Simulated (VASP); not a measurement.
# Sr2Li2PN (P-6m2) in VASP: single point with r2SCAN

Aim: the single point of Sr2Li2PN with r2SCAN.

Everything below comes from runs of VASP 6.6.1. Logs are shortened: lines on timing, memory, paths and dates and some standing lists are left out, and cuts for length are marked.

## Step 1: The cell of the first run

Symmetry: P-6m2, No. 187, hexagonal system. The conventional cell has a = 4.072 Å, b = 4.072 Å, c = 7.689 Å, α = 90.00°, β = 90.00°, γ = 120.00°. Li (site symmetry -6m2) has 3 P at 2.35 Å and 6 Sr at 3.14 Å within 3.2 Å. Within 3.1 Å of Li (site symmetry -6m2) lie 3 N at 2.35 Å and 6 Sr at 2.94 Å. Sr (site symmetry 3m) has 6 Li at 2.94 to 3.14 Å and 3 N at 2.94 Å and 3 P at 3.14 Å and 1 Sr at 3.53 Å within 3.9 Å. N (site symmetry -6m2) has 3 Li at 2.35 Å and 6 Sr at 2.94 Å within 3.1 Å. Within 3.2 Å of P (site symmetry -6m2) lie 3 Li at 2.35 Å and 6 Sr at 3.14 Å.

## Step 2: Single point, r2SCAN

File POSCAR:

```
Sr2Li2PN
1.0
    4.0724500190      0.0000000000      0.0000000000
    2.0362250100      3.5268451720      0.0000000000
    0.0000000000      0.0000000000      7.6888256870
Li Sr N P
2 2 1 1
Direct
    0.6666666667      0.6666666667      0.2500000000
    0.3333333333      0.3333333333      0.7500000000
    0.0000000000      0.0000000000      0.9792864879
    0.0000000000      0.0000000000      0.5207135121
    0.6666666667      0.6666666667      0.7500000000
    0.3333333333      0.3333333333      0.2500000000
```

File INCAR.step1:

```
SYSTEM = Sr2Li2PN
PREC = Accurate ; ENCUT = 520
ISMEAR = 0 ; SIGMA = 0.01
LREAL = .False. ; LASPH = .True.
NELM = 60 ; NBANDS = 27
GGA = PE ; ALGO = Normal
EDIFF = 1E-4 ; LWAVE = .True.
LCHARG = .False.
```

File INCAR.step2:

```
SYSTEM = Sr2Li2PN
PREC = Accurate ; ENCUT = 520
EDIFF = 1E-6 ; ISMEAR = 0
SIGMA = 0.01 ; LREAL = .False.
LASPH = .True. ; NELM = 60
ALGO = Normal ; ISIF = 2
LWAVE = .False. ; LCHARG = .False.
METAGGA = R2SCAN ; LMIXTAU = .True.
NBANDS = 27 ; ISTART = 1
```

File KPOINTS:

```
regular mesh
0
Gamma
  6 6 4
  0 0 0
```

Potentials or basis: VASP PAW PBE potentials, release 64 (Li_sv, Sr_sv, N, P).

On the command line:

```
> cat potpaw_PBE.64/Li_sv/POTCAR potpaw_PBE.64/Sr_sv/POTCAR potpaw_PBE.64/N/POTCAR potpaw_PBE.64/P/POTCAR > POTCAR
> cp INCAR.step1 INCAR
> mpirun -np 1 vasp_std > vasp.out
> cp INCAR.step2 INCAR
> mpirun -np 1 vasp_std > vasp.out
```

OUTCAR:

```text
SYSTEM = Sr2Li2PN
   PREC = Accurate
   ENCUT = 520
   EDIFF = 1E-6
   ISMEAR = 0
   LREAL = .False.
   LASPH = .True.
   NELM = 60
   ISIF = 2
   METAGGA = R2SCAN
   ISTART = 1

 ion  position               nearest neighbor table
   1  0.667  0.667  0.250-   6 2.35   6 2.35   6 2.35   4 3.14   3 3.14   3 3.14   4 3.14   3 3.14
                             4 3.14
   2  0.333  0.333  0.750-   3 2.94   4 2.94   3 2.94   4 2.94   3 2.94   4 2.94
   3  0.000  0.000  0.979-   2 2.94   5 2.94   5 2.94   2 2.94   2 2.94   5 2.94   1 3.14   6 3.14
                             1 3.14   6 3.14   1 3.14   6 3.14   4 3.53   4 4.16
   4  0.000  0.000  0.521-   2 2.94   5 2.94   5 2.94   2 2.94   2 2.94   5 2.94   1 3.14   6 3.14
                             1 3.14   6 3.14   1 3.14   6 3.14   3 3.53   3 4.16
   5  0.667  0.667  0.750-   3 2.94   4 2.94   3 2.94   4 2.94   3 2.94   4 2.94
   6  0.333  0.333  0.250-   1 2.35   1 2.35   1 2.35   3 3.14   4 3.14   4 3.14   3 3.14   4 3.14
                             3 3.14

  LATTYP: Found a hexagonal cell.
 ALAT       =     4.0724500192
 C/A-ratio  =     1.8880098346

  Lattice vectors:

 A1 = (  -2.0362250100,  -3.5268451720,   0.0000000000)
 A2 = (   4.0724500190,   0.0000000000,   0.0000000000)
 A3 = (   0.0000000000,   0.0000000000,   7.6888256870)

Analysis of symmetry for initial positions (statically):
=====================================================================
 Subroutine PRICEL returns:
 Original cell was already a primitive cell.

 Routine SETGRP: Setting up the symmetry group for a
 hexagonal supercell.

 Subroutine GETGRP returns: Found 12 space group operations
 (whereof  6 operations were pure point group operations)
 out of a pool of 24 trial point group operations.

The static configuration has the point symmetry C_3v.
 The point group associated with its full space group is D_3h.

Analysis of symmetry for dynamics (positions and initial velocities):
=====================================================================
 Subroutine PRICEL returns:
 Original cell was already a primitive cell.

 Routine SETGRP: Setting up the symmetry group for a
 hexagonal supercell.

 Subroutine GETGRP returns: Found 12 space group operations
 (whereof  6 operations were pure point group operations)
 out of a pool of 24 trial point group operations.

The dynamic configuration has the point symmetry C_3v.
 The point group associated with its full space group is D_3h.

 Subroutine INISYM returns: Found 12 space group operations
 (whereof  6 operations are pure point group operations),
 and found     1 'primitive' translations

----------------------------------------------------------------------------------------

                                     Primitive cell

  volume of cell :     110.4338

  direct lattice vectors                    reciprocal lattice vectors
     4.072450019  0.000000000  0.000000000     0.245552430 -0.141769762  0.000000000
     2.036225010  3.526845172  0.000000000     0.000000000  0.283539524  0.000000000
     0.000000000  0.000000000  7.688825687     0.000000000  0.000000000  0.130058873

  length of vectors
     4.072450019  4.072450019  7.688825687     0.283539524  0.283539524  0.130058873

  position of ions in fractional coordinates (direct lattice)
     0.666666667  0.666666667  0.250000000
     0.333333333  0.333333333  0.750000000
     0.000000000  0.000000000  0.979286488
     0.000000000  0.000000000  0.520713512
     0.666666667  0.666666667  0.750000000
     0.333333333  0.333333333  0.250000000

  ion indices of the primitive-cell ions
   primitive index   ion index
                 1           1
                 2           2
                 3           3
                 4           4
                 5           5
                 6           6

----------------------------------------------------------------------------------------

 KPOINTS: regular mesh

Automatic generation of k-mesh.
 Grid dimensions read from file:
 generate k-points for:    6    6    4

 Generating k-lattice:

  Cartesian coordinates                     Fractional coordinates (reciprocal lattice)
     0.040925405 -0.023628294  0.000000000     0.166666667 -0.000000000  0.000000000
     0.000000000  0.047256587  0.000000000     0.000000000  0.166666667  0.000000000
     0.000000000  0.000000000  0.032514718     0.000000000  0.000000000  0.250000000

  Length of vectors
     0.047256587  0.047256587  0.032514718

  Shift w.r.t. Gamma in fractional coordinates (k-lattice)
     0.000000000  0.000000000  0.000000000

 Subroutine IBZKPT returns following result:
 ===========================================

 Found     21 irreducible k-points:

 Following reciprocal coordinates:
            Coordinates               Weight
  0.000000  0.000000  0.000000      1.000000
  0.166667  0.000000  0.000000      6.000000
  0.333333  0.000000  0.000000      6.000000
  0.500000  0.000000  0.000000      3.000000
  0.333333  0.166667  0.000000      6.000000
  0.500000  0.166667  0.000000     12.000000
[... 13 lines left out ...]
  0.500000  0.166667  0.500000     12.000000
 -0.333333  0.333333  0.500000      2.000000
   k-points           NKPTS =     21   k-points in BZ     NKDIM =     21   number of bands    NBANDS=     27
   number of dos      NEDOS =    301   number of ions     NIONS =      6
   total plane-waves  NPLWV =  54000
   dimension x,y,z NGX =    30 NGY =   30 NGZ =   60
   dimension x,y,z NGXF=    60 NGYF=   60 NGZF=  120
   ions per type =               2   2   1   1
   NGX,Y,Z   is equivalent  to a cutoff of  12.25, 12.25, 12.97 a.u.
   NGXF,Y,Z  is equivalent  to a cutoff of  24.49, 24.49, 25.95 a.u.
 SYSTEM =  Sr2Li2PN
   PREC   = accura    normal or accurate (medium, high low for compatibility)
   ISTART =      1    job   : 0-new  1-cont  2-samecut
   ICHARG =      0    charge: 1-file 2-atom 10-const
   ISPIN  =      1    spin polarized calculation?
   LNONCOLLINEAR =      F non collinear calculations
   LSORBIT =      F    spin-orbit coupling
   LASPH  =      T    aspherical Exc in radial PAW
   ENCUT  =  520.0 eV  38.22 Ry    6.18 a.u.   7.57  7.57 14.30*2*pi/ulx,y,z
   NELM   =     60;   NELMIN=  2; NELMDL=  0     # of ELM steps
   EDIFF  = 0.1E-05   stopping-criterion for ELM
   LREAL  =      F    real-space projection
   EDIFFG = 0.1E-04   stopping-criterion for IOM
   NSW    =      0    number of steps for IOM
   IBRION =     -1    ionic relax: 0-MD 1-quasi-New 2-CG
   NFREE  =      0    steps in history (QN), initial steepest desc. (CG)
   ISIF   =      2    stress and relaxation
   ISYM   =      2    0-nonsym 1-usesym 2-fastsym
   POTIM  = 0.5000    time-step for ionic-motion
   TEBEG  =    0.0;   TEEND  =   0.0 temperature during run
   PSTRESS=    0.0 pullay stress
   NELECT =      36.0000    total number of electrons
   NUPDOWN=      -1.0000    fix difference up-down
   EMIN   =  10.00;   EMAX   =-10.00  energy-range for DOS
   EFERMI =   0.00;   METHOD = LEGACY
   ISMEAR =     0;   SIGMA  =   0.01  broadening in eV -4-tet -1-fermi 0-gaus
   EFERMI_NEDOS =   21; number of points for ismear=-14 and -15
   IALGO  =     38    algorithm
   IMIX   =      4    mixing-type and parameters
     AMIX     =   0.40;   BMIX     =  1.00
     AMIX_MAG =   1.60;   BMIX_MAG =  1.00
  volume/ion in A,a.u.               =      18.41       124.21
  Fermi-wavevector in a.u.,A,eV,Ry     =   1.126700  2.129154 17.271953  1.269453
  Thomas-Fermi vector in A             =   2.263383
   LORBIT       =      0    0 simple, 1 ext, 2 COOP (PROOUT), +10 PAW based schemes
   METAGGA = R2SCAN    functional components
   LHFCALC =     F    Hartree Fock is set to
   AEXX    =    0.0000 exact exchange contribution
   IVDW    =     0    specifies the selected vdW correction
   LEPSILON=     F    determine dielectric tensor
   LRPA    =     F    only Hartree local field effects (RPA)
 non-spin polarized calculation
 Gauss-broadening in eV      SIGMA  =   0.01
  energy-cutoff  :      520.00
  volume of cell :      110.43
 maximum number of plane-waves:      2999
   NGX = 15   NGY = 15   NGZ = 29

 number of electron      36.0000014 magnetization

 Free energy of the ion-electron system (eV)
  ---------------------------------------------------
  ext. energy  EPLUGINS =         0.00000000
  ---------------------------------------------------
  free energy    TOTEN  =       -57.53743551 eV

  energy without entropy =      -57.53743551  energy(sigma->0) =      -57.53743551

 E-fermi :   3.2367     XC(G=0):  -9.8007

 val. band max:        3.1319656292   @ k =   0.0000   0.0000   0.0000
 cond. band min:       4.4885842830   @ k =   0.0000   0.0000   0.0000
 fundamental gap:      1.3566186537
 Fermi energy:         3.2366662239

 k-point     1 :       0.0000    0.0000    0.0000
  band No.  band energies     occupation
      1     -44.6057      2.00000
      2     -43.4504      2.00000
      3     -32.9049      2.00000
      4     -32.8735      2.00000
      5     -14.6690      2.00000
      6     -14.2509      2.00000
[... 19 lines left out ...]
     26       8.9987      0.00000
     27       9.6609      0.00000

 k-point     2 :       0.1667    0.0000    0.0000
  band No.  band energies     occupation
      1     -44.6056      2.00000
      2     -43.4502      2.00000
      3     -32.8999      2.00000
      4     -32.8685      2.00000
      5     -14.6392      2.00000
      6     -14.3415      2.00000
[... 19 lines left out ...]
     26       9.2885      0.00000
     27       9.6406      0.00000

 k-point     3 :       0.3333    0.0000    0.0000
  band No.  band energies     occupation
      1     -44.6052      2.00000
      2     -43.4498      2.00000
      3     -32.8898      2.00000
      4     -32.8586      2.00000
      5     -14.5847      2.00000
      6     -14.5068      2.00000
[... 19 lines left out ...]
     26       9.5143      0.00000
     27       9.6232      0.00000

 k-point     4 :       0.5000    0.0000    0.0000
  band No.  band energies     occupation
      1     -44.6051      2.00000
      2     -43.4496      2.00000
      3     -32.8847      2.00000
      4     -32.8537      2.00000
      5     -14.6109      2.00000
      6     -14.5311      2.00000
[... 19 lines left out ...]
     26       9.3742      0.00000
     27      10.4793      0.00000

 k-point     5 :       0.3333    0.1667    0.0000
  band No.  band energies     occupation
      1     -44.6053      2.00000
      2     -43.4499      2.00000
      3     -32.8923      2.00000
      4     -32.8611      2.00000
      5     -14.5940      2.00000
      6     -14.4549      2.00000
[... 19 lines left out ...]
     26       9.5507      0.00000
     27      10.0769      0.00000

 k-point     6 :       0.5000    0.1667    0.0000
  band No.  band energies     occupation
      1     -44.6051      2.00000
      2     -43.4496      2.00000
      3     -32.8847      2.00000
      4     -32.8537      2.00000
      5     -14.5682      2.00000
      6     -14.5301      2.00000
[... 354 lines left out ...]
      1     -44.6051      2.00000
      2     -43.4496      2.00000
      3     -32.8809      2.00000
      4     -32.8575      2.00000
      5     -14.5761      2.00000
      6     -14.5083      2.00000
[... 19 lines left out ...]
     26      10.1235      0.00000
     27      10.2944      0.00000

 k-point    19 :       0.3333    0.1667    0.5000
  band No.  band energies     occupation
      1     -44.6053      2.00000
      2     -43.4499      2.00000
      3     -32.8885      2.00000
      4     -32.8650      2.00000
      5     -14.5097      2.00000
      6     -14.4255      2.00000
[... 19 lines left out ...]
     26       9.4477      0.00000
     27       9.6047      0.00000

 k-point    20 :       0.5000    0.1667    0.5000
  band No.  band energies     occupation
      1     -44.6051      2.00000
      2     -43.4496      2.00000
      3     -32.8809      2.00000
      4     -32.8575      2.00000
      5     -14.5353      2.00000
      6     -14.4710      2.00000
[... 19 lines left out ...]
     26       9.9969      0.00000
     27      10.1785      0.00000

 k-point    21 :      -0.3333    0.3333    0.5000
  band No.  band energies     occupation
      1     -44.6050      2.00000
      2     -43.4495      2.00000
      3     -32.8784      2.00000
      4     -32.8550      2.00000
      5     -14.4916      2.00000
      6     -14.4459      2.00000
[... 19 lines left out ...]
     26       9.5658      0.00000
     27       9.7019      0.00000

------------------------ aborting loop because EDIFF is reached ----------------------------------------

  FORCE on cell =-STRESS in cart. coord.  units (eV):
  Direction    XX          YY          ZZ          XY          YZ          ZX
  --------------------------------------------------------------------------------------
  -------------------------------------------------------------------------------------
  Total        0.0841837      0.0841837      0.0355684      0.0000000     -0.0000000      0.0000000
  in kB        1.2213394      1.2213394      0.5160274      0.0000000     -0.0000000      0.0000000
  external PRESSURE =       0.9862354 kB  Pullay stress =       0.0000000 kB

 VOLUME and BASIS-vectors are now :
 -----------------------------------------------------------------------------
  energy-cutoff  :      520.00
  volume of cell :      110.43
      direct lattice vectors                 reciprocal lattice vectors
     4.072450019  0.000000000  0.000000000     0.245552430 -0.141769762  0.000000000
     2.036225010  3.526845172  0.000000000     0.000000000  0.283539524  0.000000000
     0.000000000  0.000000000  7.688825687     0.000000000  0.000000000  0.130058873

 POSITION                                       TOTAL-FORCE (eV/Angst)
 -----------------------------------------------------------------------------------
      4.07245      2.35123      1.92221         0.000000      0.000000     -0.000000
      2.03623      1.17562      5.76662        -0.000000      0.000000     -0.000000
      0.00000      0.00000      7.52956         0.000000      0.000000     -0.000727
      0.00000      0.00000      4.00368         0.000000      0.000000      0.000727
      4.07245      2.35123      5.76662         0.000000      0.000000     -0.000000
      2.03623      1.17562      1.92221        -0.000000     -0.000000     -0.000000
 -----------------------------------------------------------------------------------
    total drift:                               -0.000001     -0.000001      0.000000

  FREE ENERGIE OF THE ION-ELECTRON SYSTEM (eV)
  ---------------------------------------------------
  free  energy   TOTEN  =       -57.5374355115 eV

  energy  without entropy=      -57.5374355115  energy(sigma->0) =      -57.53743551
```

Wall time 3.7 min (1 thread of Intel Xeon Platinum 8488C (Sapphire Rapids), shared host); peak memory 0.27 GiB.

Results:

```yaml
Free_energy: -57.5374 eV
Band_gap_on_the_k_mesh: 1.36 eV
```

Caveat: the cutoff is under 1.25 times the usual one of these potentials, so pressure, stress and relaxed cells hold a basis-set (Pulay) error; the PAW data sets were made with another functional, which shifts forces and pressure a little. A k mesh can miss the band edges.
